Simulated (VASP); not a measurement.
```xyz
3
Lattice="2.3041 -3.9909 0.0000 2.3041 3.9909 0.0000 0.0000 0.0000 7.5558" Properties=species:S:1:pos:R:3 pbc="T T T"
Pb     0.0000     0.0000     0.0000
I      2.3041     1.3303     1.8318
I      2.3041    -1.3303     5.7239
```

The numbers are results of PBE GGA, VASP's PBE PAW potentials (set 64) (plane waves; VASP), not measurements. Settings: 480 eV cut-off, 6×6×4 Γ-centred mesh, Gaussian smearing of 0.050 eV, potentials Pb_d I.

Without a dispersion term in the relaxation, distances and binding between the weakly bound layers, chains or molecules are unreliable, and so is what depends on them.

Problem. Give the stress tensor in GPa (positive for a compressed cell).

Solution. 
```
1.04  0.00  0.00
0.00  1.04  0.00
0.00  0.00  0.99
```
The pressure is its mean diagonal, 1.02 GPa.

The compound is PbI2 in the 1T layered structure. This cell was strained or had an atom moved on purpose.
